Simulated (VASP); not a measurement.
These are PBE GGA, VASP's PBE PAW potentials (set 64) (plane waves; VASP) values and carry that method's errors.

The input files of a VASP run:

POSCAR:
```
NiAl(110) slab
1
    2.8943170154     0.0000000000     0.0000000000
    0.0000000000     4.0931821814     0.0000000000
    0.0000000000     0.0000000000    29.3485447896
Al Ni
7 7
Direct
  0.5000000000   0.0000000000   0.2907980000
  0.5000000000   0.5000000000   0.3605320000
  0.5000000000   0.0000000000   0.4302660000
  0.5000000000   0.5000000000   0.5000000000
  0.5000000000   0.0000000000   0.5697340000
  0.5000000000   0.5000000000   0.6394680000
  0.5000000000   0.0000000000   0.7092020000
  0.0000000000   0.5000000000   0.2907980000
  0.0000000000   0.0000000000   0.3605320000
  0.0000000000   0.5000000000   0.4302660000
  0.0000000000   0.0000000000   0.5000000000
  0.0000000000   0.5000000000   0.5697340000
  0.0000000000   0.0000000000   0.6394680000
  0.0000000000   0.5000000000   0.7092020000
```

### KPOINTS
```
Automatic mesh
0
Gamma
10 7 1
0 0 0
```

### INCAR
```
# general
SYSTEM  = NiAl(110) slab
PREC    = Normal
ENCUT   = 400   # plane-wave cut-off (eV)
LREAL   = .False.   # projection in real space or not
LASPH   = .True.   # aspherical one-centre terms

# electronic loop
EDIFF   = 1E-5
NELM    = 100
NELMIN  = 4
ALGO    = Normal   # blocked Davidson
LMAXMIX = 4

# smearing
ISMEAR  = 1
SIGMA   = 0.1   # width (eV)

# functional
GGA     = PE

# ions
IBRION  = 2
NSW     = 50   # most ionic steps
ISIF    = 2
EDIFFG  = -0.03

# output
LWAVE   = .True.
LCHARG  = .False.

# other
LDIPOL  = .True.
IDIPOL  = 3
DIPOL   = 0.5 0.5 0.5
```

POTCAR, in this order: Al Ni (PBE.64 set). Program: vasp_std.

The run wrote:

OSZICAR:
```
       N       E                     dE             d eps       ncg     rms          rms(c)
DAV:   1     0.565026817569E+03    0.56503E+03   -0.32657E+04  2624   0.134E+03
DAV:   2    -0.336583858227E+02   -0.59869E+03   -0.58351E+03  2658   0.346E+02
DAV:   3    -0.797170253835E+02   -0.46059E+02   -0.44608E+02  2842   0.134E+02
DAV:   4    -0.813804725798E+02   -0.16634E+01   -0.16463E+01  3264   0.233E+01
DAV:   5    -0.814526428276E+02   -0.72170E-01   -0.72064E-01  3674   0.401E+00    0.308E+01
DAV:   6    -0.960996573735E+02   -0.14647E+02   -0.36926E+02  3302   0.198E+02    0.500E+01
DAV:   7    -0.749141880966E+02    0.21185E+02   -0.81706E+01  3226   0.964E+01    0.162E+01
DAV:   8    -0.721344769241E+02    0.27797E+01   -0.34151E+01  3688   0.690E+01    0.120E+01
DAV:   9    -0.722445235998E+02   -0.11005E+00   -0.23542E+01  3574   0.562E+01    0.106E+01
DAV:  10    -0.722182210418E+02    0.26303E-01   -0.12772E+01  3616   0.410E+01    0.104E+01
DAV:  11    -0.713812151329E+02    0.83701E+00   -0.43644E+00  4192   0.325E+01    0.257E+00
DAV:  12    -0.713614201488E+02    0.19795E-01   -0.82203E-01  3724   0.971E+00    0.204E+00
DAV:  13    -0.713638131263E+02   -0.23930E-02   -0.16891E-01  3348   0.658E+00    0.186E+00
DAV:  14    -0.713476413250E+02    0.16172E-01   -0.98587E-02  3476   0.581E+00    0.130E+00
DAV:  15    -0.713426448145E+02    0.49965E-02   -0.21558E-02  3550   0.275E+00    0.890E-01
DAV:  16    -0.713403612224E+02    0.22836E-02   -0.78326E-03  3216   0.107E+00    0.590E-01
DAV:  17    -0.713380644452E+02    0.22968E-02   -0.67640E-03  4074   0.112E+00    0.189E-01
DAV:  18    -0.713380444348E+02    0.20010E-04   -0.16468E-03  3780   0.503E-01    0.598E-02
DAV:  19    -0.713382999120E+02   -0.25548E-03   -0.41136E-04  2934   0.266E-01    0.334E-02
DAV:  20    -0.713385737266E+02   -0.27381E-03   -0.13908E-04  3350   0.118E-01    0.350E-02
DAV:  21    -0.713387452575E+02   -0.17153E-03   -0.11258E-04  3326   0.161E-01    0.461E-02
DAV:  22    -0.713388874329E+02   -0.14218E-03   -0.40013E-05  2132   0.796E-02    0.257E-02
DAV:  23    -0.713389687957E+02   -0.81363E-04   -0.19957E-05  1854   0.299E-02    0.992E-03
DAV:  24    -0.713390105950E+02   -0.41799E-04   -0.10809E-05  1786   0.204E-02    0.459E-03
DAV:  25    -0.713390273758E+02   -0.16781E-04   -0.33383E-06  1672   0.151E-02    0.357E-03
DAV:  26    -0.713390522776E+02   -0.24902E-04   -0.16434E-06  1534   0.574E-03    0.473E-03
DAV:  27    -0.713390755310E+02   -0.23253E-04   -0.14681E-06  1572   0.117E-02    0.367E-03
DAV:  28    -0.713390875914E+02   -0.12060E-04   -0.80710E-07  1540   0.544E-03    0.268E-03
DAV:  29    -0.713390912348E+02   -0.36434E-05   -0.25431E-07  1512   0.481E-03
   1 F= -.71339091E+02 E0= -.71337940E+02  d E =-.713391E+02
       N       E                     dE             d eps       ncg     rms          rms(c)
DAV:   1    -0.713990568898E+02   -0.59969E-01   -0.10147E+01  2592   0.128E+01    0.442E-01
DAV:   2    -0.714106971625E+02   -0.11640E-01   -0.13984E-01  3764   0.354E+00    0.830E-01
DAV:   3    -0.714070465003E+02    0.36507E-02   -0.61106E-02  3606   0.404E+00    0.520E-01
DAV:   4    -0.714047480886E+02    0.22984E-02   -0.20973E-02  3966   0.211E+00    0.216E-01
DAV:   5    -0.714046762135E+02    0.71875E-04   -0.46851E-03  4034   0.125E+00    0.249E-01
DAV:   6    -0.714042443608E+02    0.43185E-03   -0.42595E-03  3642   0.133E+00    0.134E-01
DAV:   7    -0.714041378969E+02    0.10646E-03   -0.12160E-03  4026   0.580E-01    0.895E-02
DAV:   8    -0.714040812272E+02    0.56670E-04   -0.52174E-04  3628   0.471E-01    0.430E-02
DAV:   9    -0.714040702943E+02    0.10933E-04   -0.12618E-04  3284   0.165E-01    0.155E-02
DAV:  10    -0.714040692971E+02    0.99715E-06   -0.33878E-05  1936   0.790E-02
   2 F= -.71404069E+02 E0= -.71403438E+02  d E =-.649781E-01
       N       E                     dE             d eps       ncg     rms          rms(c)
DAV:   1    -0.714276186885E+02   -0.23548E-01   -0.20134E+01  2592   0.183E+01    0.633E-01
DAV:   2    -0.714538765240E+02   -0.26258E-01   -0.31069E-01  3936   0.550E+00    0.124E+00
DAV:   3    -0.714442423886E+02    0.96341E-02   -0.14141E-01  3636   0.638E+00    0.688E-01
DAV:   4    -0.714399029352E+02    0.43395E-02   -0.37634E-02  4000   0.282E+00    0.281E-01
DAV:   5    -0.714396840329E+02    0.21890E-03   -0.83124E-03  4004   0.158E+00    0.320E-01
DAV:   6    -0.714391205070E+02    0.56353E-03   -0.84421E-03  3606   0.191E+00    0.217E-01
DAV:   7    -0.714387434518E+02    0.37706E-03   -0.26072E-03  4060   0.873E-01    0.101E-01
DAV:   8    -0.714387018425E+02    0.41609E-04   -0.98761E-04  3634   0.611E-01    0.739E-02
DAV:   9    -0.714386618301E+02    0.40012E-04   -0.28675E-04  3550   0.294E-01    0.225E-02
DAV:  10    -0.714386650531E+02   -0.32230E-05   -0.85675E-05  2794   0.113E-01
   3 F= -.71438665E+02 E0= -.71438848E+02  d E =-.995738E-01
       N       E                     dE             d eps       ncg     rms          rms(c)
DAV:   1    -0.714458636973E+02   -0.72019E-02   -0.10956E+00  2604   0.448E+00    0.194E-01
DAV:   2    -0.714509427887E+02   -0.50791E-02   -0.44573E-02  3844   0.315E+00    0.709E-01
DAV:   3    -0.714461673450E+02    0.47754E-02   -0.28420E-02  3782   0.282E+00    0.112E-01
DAV:   4    -0.714462099500E+02   -0.42605E-04   -0.26126E-03  3424   0.523E-01    0.878E-02
DAV:   5    -0.714461828429E+02    0.27107E-04   -0.63493E-04  3464   0.431E-01    0.719E-02
DAV:   6    -0.714461706788E+02    0.12164E-04   -0.54932E-04  3580   0.471E-01    0.664E-02
DAV:   7    -0.714461486806E+02    0.21998E-04   -0.20276E-04  3656   0.280E-01    0.322E-02
DAV:   8    -0.714461435987E+02    0.50819E-05   -0.72773E-05  2898   0.182E-01
   4 F= -.71446144E+02 E0= -.71446244E+02  d E =-.747855E-02
       N       E                     dE             d eps       ncg     rms          rms(c)
DAV:   1    -0.714487395805E+02   -0.25909E-02   -0.14775E+00  2592   0.521E+00    0.224E-01
DAV:   2    -0.714555991534E+02   -0.68596E-02   -0.60737E-02  3884   0.366E+00    0.824E-01
DAV:   3    -0.714491284615E+02    0.64707E-02   -0.38671E-02  3782   0.328E+00    0.126E-01
DAV:   4    -0.714491928548E+02   -0.64393E-04   -0.34436E-03  3384   0.577E-01    0.998E-02
DAV:   5    -0.714491506127E+02    0.42242E-04   -0.77957E-04  3534   0.463E-01    0.790E-02
DAV:   6    -0.714491554404E+02   -0.48277E-05   -0.76844E-04  3626   0.558E-01    0.860E-02
DAV:   7    -0.714491068359E+02    0.48604E-04   -0.30609E-04  3774   0.352E-01    0.322E-02
DAV:   8    -0.714491056387E+02    0.11972E-05   -0.98753E-05  3274   0.204E-01
   5 F= -.71449106E+02 E0= -.71449050E+02  d E =-.104406E-01
       N       E                     dE             d eps       ncg     rms          rms(c)
DAV:   1    -0.714491026976E+02    0.41384E-05   -0.20863E-03  2604   0.219E-01    0.150E-02
DAV:   2    -0.714491567014E+02   -0.54004E-04   -0.41465E-04  3846   0.328E-01    0.742E-02
DAV:   3    -0.714491019100E+02    0.54791E-04   -0.24135E-04  3312   0.260E-01    0.987E-03
DAV:   4    -0.714491037331E+02   -0.18232E-05   -0.95299E-06  1456   0.433E-02
   6 F= -.71449104E+02 E0= -.71449038E+02  d E =-.104387E-01
       N       E                     dE             d eps       ncg     rms          rms(c)
DAV:   1    -0.714496877517E+02   -0.58584E-03   -0.26634E-01  2592   0.217E+00    0.582E-02
DAV:   2    -0.714499494086E+02   -0.26166E-03   -0.28373E-03  3908   0.674E-01    0.148E-01
DAV:   3    -0.714497793996E+02    0.17001E-03   -0.14254E-03  3550   0.641E-01    0.413E-02
DAV:   4    -0.714497776891E+02    0.17105E-05   -0.28801E-04  3704   0.240E-01    0.398E-02
DAV:   5    -0.714497660497E+02    0.11639E-04   -0.10515E-04  3220   0.210E-01    0.294E-02
DAV:   6    -0.714497609786E+02    0.50710E-05   -0.84576E-05  3250   0.172E-01
   7 F= -.71449761E+02 E0= -.71449719E+02  d E =-.657245E-03
```

File OUTCAR:
```
------------------------ aborting loop because EDIFF is reached ----------------------------------------
  FORCE on cell =-STRESS in cart. coord.  units (eV):
  Direction    XX          YY          ZZ          XY          YZ          ZX
  --------------------------------------------------------------------------------------
  Total       -3.9083136     -5.3398378     -0.4707349      0.0000000      0.0000000      0.0000000
  in kB      -18.0096901    -24.6062202     -2.1691683      0.0000000      0.0000000      0.0000000
  external PRESSURE =     -14.9283595 kB  Pullay stress =       0.0000000 kB
  volume of cell :      347.69
      direct lattice vectors                 reciprocal lattice vectors
     2.894317015  0.000000000  0.000000000     0.345504654  0.000000000  0.000000000
     0.000000000  4.093182181  0.000000000     0.000000000  0.244308696  0.000000000
     0.000000000  0.000000000 29.348544790     0.000000000  0.000000000  0.034073240
 POSITION                                       TOTAL-FORCE (eV/Angst)
 -----------------------------------------------------------------------------------
      1.44716      0.00000      8.46248         0.000000     -0.000000      0.010199
      1.44716      2.04659     10.55973         0.000000     -0.000000      0.017140
      1.44716      0.00000     12.63280         0.000000     -0.000000     -0.007492
      1.44716      2.04659     14.67427         0.000000     -0.000000     -0.000000
      1.44716      0.00000     16.71574         0.000000     -0.000000      0.007492
      1.44716      2.04659     18.78882         0.000000     -0.000000     -0.017140
      1.44716      0.00000     20.88606        -0.000000      0.000000     -0.010199
      0.00000      2.04659      8.62536        -0.000000     -0.000000      0.022457
      0.00000      0.00000     10.61150         0.000000     -0.000000     -0.022908
      0.00000      2.04659     12.60625         0.000000     -0.000000      0.024234
      0.00000      0.00000     14.67427         0.000000     -0.000000     -0.000000
      2.89432      2.04659     16.74229         0.000000      0.000000     -0.024234
      0.00000      0.00000     18.73704         0.000000     -0.000000      0.022908
      2.89432      2.04659     20.72319         0.000000     -0.000000     -0.022457
 -----------------------------------------------------------------------------------
    total drift:                                0.000000     -0.000000      0.000000
  FREE ENERGIE OF THE ION-ELECTRON SYSTEM (eV)
  ---------------------------------------------------
  free  energy   TOTEN  =       -71.4497609786 eV

  energy  without entropy=      -71.4496337478  energy(sigma->0) =      -71.44971857

 reached required accuracy - stopping structural energy minimisation
```
(Selected blocks of OUTCAR.)

### CONTCAR
```
NiAl(110) slab
   1.00000000000000
     2.8943170154000000    0.0000000000000000    0.0000000000000000
     0.0000000000000000    4.0931821813999996    0.0000000000000000
     0.0000000000000000    0.0000000000000000   29.3485447895999982
  Al              Ni
     7     7
Direct
     0.5000000000000000    0.0000000000000000    0.2883441553070486
     0.5000000000000000    0.5000000000000000    0.3598041007900297
     0.5000000000000000    0.0000000000000000    0.4304405283974727
     0.5000000000000000    0.5000000000000000    0.5000000000000000
     0.5000000000000000    0.0000000000000000    0.5695594716025273
     0.5000000000000000    0.5000000000000000    0.6401958992099702
     0.5000000000000000    0.0000000000000000    0.7116558446929513
     0.0000000000000000    0.5000000000000000    0.2938939060199766
     0.0000000000000000    0.0000000000000000    0.3615683350505908
     0.0000000000000000    0.5000000000000000    0.4295359358017170
     0.0000000000000000    0.0000000000000000    0.5000000000000000
     1.0000000000000000    0.5000000000000000    0.5704640641982831
     0.0000000000000000    0.0000000000000000    0.6384316649494091
     1.0000000000000000    0.5000000000000000    0.7061060939800234
```

The cell is a thin slab with vacuum, built from NiAl (CsCl type): (110) face. The run is not spin-polarised, so no magnetic state was tried.
